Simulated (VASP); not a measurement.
Calculation: PBEsol GGA, VASP's PBE PAW potentials (set 64) (plane waves; VASP 6.6.1).

The input files of a VASP run:

### INCAR
```
SYSTEM=TiTe2
PREC=Accurate; ENCUT=150; LREAL=.FALSE.
LASPH=.TRUE.
EDIFF=1E-6; NELM=100; ALGO=Normal
LMAXMIX=4
ISMEAR=0; SIGMA=0.2
GGA=PS
IBRION=2; NSW=50; ISIF=3
EDIFFG=-0.01
LWAVE=.FALSE.; LCHARG=.FALSE.
```

File POSCAR:
```
TiTe2
1
    3.8418010000     0.0000000000     0.0000000000
   -1.9209010000     3.3270980000     0.0000000000
    0.0000000000     0.0000000000     6.7491540000
Ti Te
1 2
Direct
  0.0000000000   0.0000000000   0.0000000000
  0.6666670000   0.3333330000   0.7498300000
  0.3333330000   0.6666670000   0.2501700000
```

File KPOINTS:
```
Automatic mesh
0
gamma
  8 8 8
0 0 0
```

POTCAR, in this order: Ti_sv Te (PBE.64 set). Program: vasp_std.

What VASP printed:

**OSZICAR**
```
...
DAV:   9    -0.202756256622E+02   -0.83850E-06   -0.22649E-07  1048   0.249E-03
   6 F= -.20275626E+02 E0= -.20264285E+02  d E =-.345803E+01
       N       E                     dE             d eps       ncg     rms          rms(c)
DAV:   1    -0.212148125767E+02   -0.93919E+00   -0.25936E+01  2080   0.351E+01    0.481E+00
DAV:   2    -0.211194040333E+02    0.95409E-01   -0.51454E+00  2352   0.155E+01    0.307E+00
DAV:   3    -0.209732014787E+02    0.14620E+00   -0.18039E+00  2400   0.771E+00    0.150E+00
DAV:   4    -0.209561637443E+02    0.17038E-01   -0.15773E-01  2320   0.286E+00    0.997E-01
DAV:   5    -0.209578116610E+02   -0.16479E-02   -0.85095E-03  3144   0.486E-01    0.647E-01
DAV:   6    -0.209589577623E+02   -0.11461E-02   -0.67157E-03  2648   0.429E-01    0.142E-01
DAV:   7    -0.209590419990E+02   -0.84237E-04   -0.60422E-04  2840   0.135E-01    0.851E-02
DAV:   8    -0.209590544145E+02   -0.12415E-04   -0.10200E-04  2624   0.531E-02    0.178E-02
DAV:   9    -0.209590628470E+02   -0.84325E-05   -0.70457E-06  2248   0.208E-02    0.672E-03
DAV:  10    -0.209590624515E+02    0.39558E-06   -0.16355E-06  1184   0.881E-03
   7 F= -.20959062E+02 E0= -.20945319E+02  d E =-.683437E+00
       N       E                     dE             d eps       ncg     rms          rms(c)
DAV:   1    -0.213664724550E+02   -0.40741E+00   -0.23394E+01  2080   0.338E+01    0.471E+00
DAV:   2    -0.213097796754E+02    0.56693E-01   -0.43889E+00  2432   0.141E+01    0.283E+00
DAV:   3    -0.211797829263E+02    0.13000E+00   -0.16798E+00  2576   0.715E+00    0.142E+00
DAV:   4    -0.211620719509E+02    0.17711E-01   -0.16309E-01  2432   0.286E+00    0.106E+00
DAV:   5    -0.211633135418E+02   -0.12416E-02   -0.72643E-03  3088   0.455E-01    0.691E-01
DAV:   6    -0.211642924807E+02   -0.97894E-03   -0.64517E-03  2744   0.411E-01    0.198E-01
DAV:   7    -0.211644039317E+02   -0.11145E-03   -0.42777E-04  3032   0.110E-01    0.106E-01
DAV:   8    -0.211644179068E+02   -0.13975E-04   -0.92100E-05  2584   0.476E-02    0.148E-02
DAV:   9    -0.211644223249E+02   -0.44181E-05   -0.64173E-06  2176   0.198E-02    0.199E-02
DAV:  10    -0.211644215156E+02    0.80929E-06   -0.69664E-07  1072   0.549E-03
   8 F= -.21164422E+02 E0= -.21149509E+02  d E =-.888796E+00
       N       E                     dE             d eps       ncg     rms          rms(c)
DAV:   1    -0.211671206345E+02   -0.26983E-02   -0.15189E-01  2080   0.277E+00    0.358E-01
DAV:   2    -0.211671088062E+02    0.11828E-04   -0.34530E-02  2552   0.124E+00    0.267E-01
DAV:   3    -0.211658711083E+02    0.12377E-02   -0.11490E-02  2584   0.590E-01    0.123E-01
DAV:   4    -0.211657762041E+02    0.94904E-04   -0.68122E-04  2280   0.195E-01    0.907E-02
DAV:   5    -0.211657788004E+02   -0.25963E-05   -0.41804E-05  2888   0.328E-02    0.602E-02
DAV:   6    -0.211657816554E+02   -0.28550E-05   -0.30205E-05  2872   0.307E-02    0.113E-02
DAV:   7    -0.211657815136E+02    0.14177E-06   -0.84493E-07  1232   0.620E-03
   9 F= -.21165782E+02 E0= -.21150769E+02  d E =-.890156E+00
       N       E                     dE             d eps       ncg     rms          rms(c)
DAV:   1    -0.212360073318E+02   -0.70226E-01   -0.34835E+00  2296   0.207E+01    0.201E+00
DAV:   2    -0.212106946880E+02    0.25313E-01   -0.76377E-01  2408   0.589E+00    0.130E+00
DAV:   3    -0.211820727632E+02    0.28622E-01   -0.29941E-01  2536   0.310E+00    0.699E-01
DAV:   4    -0.211750106816E+02    0.70621E-02   -0.39285E-02  3152   0.156E+00    0.273E-01
DAV:   5    -0.211751397046E+02   -0.12902E-03   -0.11379E-03  2184   0.242E-01    0.149E-01
DAV:   6    -0.211751253126E+02    0.14392E-04   -0.21245E-04  2960   0.797E-02    0.108E-01
DAV:   7    -0.211751395359E+02   -0.14223E-04   -0.19268E-04  3320   0.768E-02    0.588E-02
DAV:   8    -0.211751403851E+02   -0.84913E-06   -0.84747E-06  2184   0.198E-02
  10 F= -.21175140E+02 E0= -.21160630E+02  d E =-.935887E-02
       N       E                     dE             d eps       ncg     rms          rms(c)
DAV:   1    -0.211869636667E+02   -0.11824E-01   -0.43228E-01  2280   0.727E+00    0.745E-01
DAV:   2    -0.211841590212E+02    0.28046E-02   -0.11351E-01  2504   0.226E+00    0.480E-01
DAV:   3    -0.211797632132E+02    0.43958E-02   -0.42284E-02  2528   0.115E+00    0.245E-01
DAV:   4    -0.211790001647E+02    0.76305E-03   -0.41450E-03  3192   0.503E-01    0.940E-02
DAV:   5    -0.211790169982E+02   -0.16833E-04   -0.11561E-04  2256   0.750E-02    0.577E-02
DAV:   6    -0.211790218694E+02   -0.48712E-05   -0.19992E-05  2976   0.248E-02    0.430E-02
DAV:   7    -0.211790340603E+02   -0.12191E-04   -0.21550E-05  3264   0.262E-02    0.242E-02
DAV:   8    -0.211790335976E+02    0.46263E-06   -0.70776E-07  1232   0.578E-03
  11 F= -.21179034E+02 E0= -.21164259E+02  d E =-.132521E-01
       N       E                     dE             d eps       ncg     rms          rms(c)
DAV:   1    -0.212183150761E+02   -0.39281E-01   -0.13098E+00  2240   0.132E+01    0.179E+00
DAV:   2    -0.212027580839E+02    0.15557E-01   -0.64539E-01  2512   0.585E+00    0.935E-01
DAV:   3    -0.211767258309E+02    0.26032E-01   -0.25187E-01  2408   0.268E+00    0.490E-01
DAV:   4    -0.211743520651E+02    0.23738E-02   -0.13970E-02  2520   0.906E-01    0.195E-01
DAV:   5    -0.211745418484E+02   -0.18978E-03   -0.18493E-03  3088   0.221E-01    0.178E-01
DAV:   6    -0.211748862087E+02   -0.34436E-03   -0.91670E-04  2832   0.124E-01    0.758E-02
DAV:   7    -0.211749370112E+02   -0.50802E-04   -0.13515E-04  3208   0.584E-02    0.228E-02
DAV:   8    -0.211749321132E+02    0.48980E-05   -0.14767E-05  2704   0.254E-02    0.903E-03
DAV:   9    -0.211749309056E+02    0.12076E-05   -0.12442E-06  1280   0.555E-03    0.278E-03
DAV:  10    -0.211749311645E+02   -0.25893E-06   -0.13880E-07  1120   0.234E-03
  12 F= -.21174931E+02 E0= -.21160310E+02  d E =0.410243E-02
       N       E                     dE             d eps       ncg     rms          rms(c)
DAV:   1    -0.211994518239E+02   -0.24521E-01   -0.58466E-01  2232   0.878E+00    0.118E+00
DAV:   2    -0.211904256581E+02    0.90262E-02   -0.24594E-01  2488   0.374E+00    0.581E-01
DAV:   3    -0.211810717925E+02    0.93539E-02   -0.10406E-01  2472   0.174E+00    0.339E-01
DAV:   4    -0.211798762330E+02    0.11956E-02   -0.78158E-03  2680   0.676E-01    0.136E-01
DAV:   5    -0.211800598240E+02   -0.18359E-03   -0.83080E-04  3040   0.145E-01    0.114E-01
DAV:   6    -0.211802588109E+02   -0.19899E-03   -0.44258E-04  2864   0.915E-02    0.512E-02
DAV:   7    -0.211802977830E+02   -0.38972E-04   -0.66931E-05  3208   0.465E-02    0.176E-02
DAV:   8    -0.211803011570E+02   -0.33740E-05   -0.10050E-05  2648   0.217E-02    0.502E-03
DAV:   9    -0.211803014594E+02   -0.30240E-06   -0.47413E-07  1112   0.387E-03
  13 F= -.21180301E+02 E0= -.21165572E+02  d E =-.126786E-02
       N       E                     dE             d eps       ncg     rms          rms(c)
DAV:   1    -0.211803026932E+02   -0.15362E-05   -0.58252E-05  2368   0.871E-02    0.116E-02
DAV:   2    -0.211803001118E+02    0.25814E-05   -0.25806E-05  2448   0.376E-02    0.587E-03
DAV:   3    -0.211802997363E+02    0.37542E-06   -0.10432E-05  2040   0.176E-02    0.329E-03
DAV:   4    -0.211803000196E+02   -0.28326E-06   -0.64385E-07  1064   0.678E-03
  14 F= -.21180300E+02 E0= -.21165570E+02  d E =-.126642E-02
       N       E                     dE             d eps       ncg     rms          rms(c)
DAV:   1    -0.211803112533E+02   -0.11517E-04   -0.30769E-04  2080   0.122E-01    0.158E-02
DAV:   2    -0.211803132639E+02   -0.20106E-05   -0.63005E-05  2600   0.533E-02    0.112E-02
DAV:   3    -0.211803103733E+02    0.28905E-05   -0.21150E-05  2320   0.255E-02    0.535E-03
DAV:   4    -0.211803098719E+02    0.50143E-06   -0.12047E-06  1232   0.873E-03
  15 F= -.21180310E+02 E0= -.21165577E+02  d E =-.985230E-05
```

**OUTCAR**
```
------------------------ aborting loop because EDIFF is reached ----------------------------------------
  FORCE on cell =-STRESS in cart. coord.  units (eV):
  Direction    XX          YY          ZZ          XY          YZ          ZX
  --------------------------------------------------------------------------------------
  Total        0.0100554      0.0100554      0.0057250     -0.0000000      0.0000000     -0.0000000
  in kB        0.2650523      0.2650524      0.1509071     -0.0000000      0.0000000     -0.0000000
  external PRESSURE =       0.2270039 kB  Pullay stress =       0.0000000 kB
  volume of cell :       60.78
      direct lattice vectors                 reciprocal lattice vectors
     3.426270652  0.000000063  0.000000000     0.291862521  0.168506917 -0.000000000
    -1.713135718  2.967237891 -0.000000000    -0.000000006  0.337013757 -0.000000000
     0.000000000  0.000000000  5.978684707    -0.000000000  0.000000000  0.167260869
 POSITION                                       TOTAL-FORCE (eV/Angst)
 -----------------------------------------------------------------------------------
      0.00000      0.00000      0.00000         0.000000      0.000000      0.000000
      1.71314      0.98908      4.22990        -0.000000      0.000000      0.004173
     -0.00000      1.97816      1.74878         0.000000     -0.000000     -0.004173
 -----------------------------------------------------------------------------------
    total drift:                                0.000000      0.000000     -0.000000
  FREE ENERGIE OF THE ION-ELECTRON SYSTEM (eV)
  ---------------------------------------------------
  free  energy   TOTEN  =       -21.1803098719 eV

  energy  without entropy=      -21.1508440729  energy(sigma->0) =      -21.16557697

 reached required accuracy - stopping structural energy minimisation
```
(Selected blocks of OUTCAR.)

**CONTCAR**
```
TiTe2
   1.00000000000000
     3.4262706522399995    0.0000000628081490    0.0000000000000000
    -1.7131357176463853    2.9672378910932506   -0.0000000000000000
     0.0000000000000000    0.0000000000000000    5.9786847072358835
  Ti              Te
     1     2
Direct
     0.0000000000000000    0.0000000000000000    0.0000000000000000
     0.6666669999999968    0.3333330000000032    0.7074974051304318
     0.3333330000000032    0.6666669999999968    0.2925025948695683
```

The cut-off of 150 eV is far too low for these potentials, and the stress carries a large Pulay error, which pulls relaxed volumes low. The cell's collapse from 86.27 to 60.78 Å^3 is an artefact of this, so the final structure isn't PBEsol's equilibrium for TiTe2, though the run reports convergence.  Energy and stress use the plane-wave basis of the starting cell.

The structure comes from a computed database's TiTe2 entry; how it stands against other phases isn't given here. This run relaxes it. Symmetry was kept, so distortions that lower it aren't found. The run is one of a series of settings (EDIFFG = -0.01, ENCUT = 150, GGA = PS, IBRION = 2, ISIF = 3, NSW = 50, KPOINTS 8×8×8 Γ-centred mesh, POTCAR Ti_sv Te (PBE.64 set) against the base run), some of them coarse on purpose.
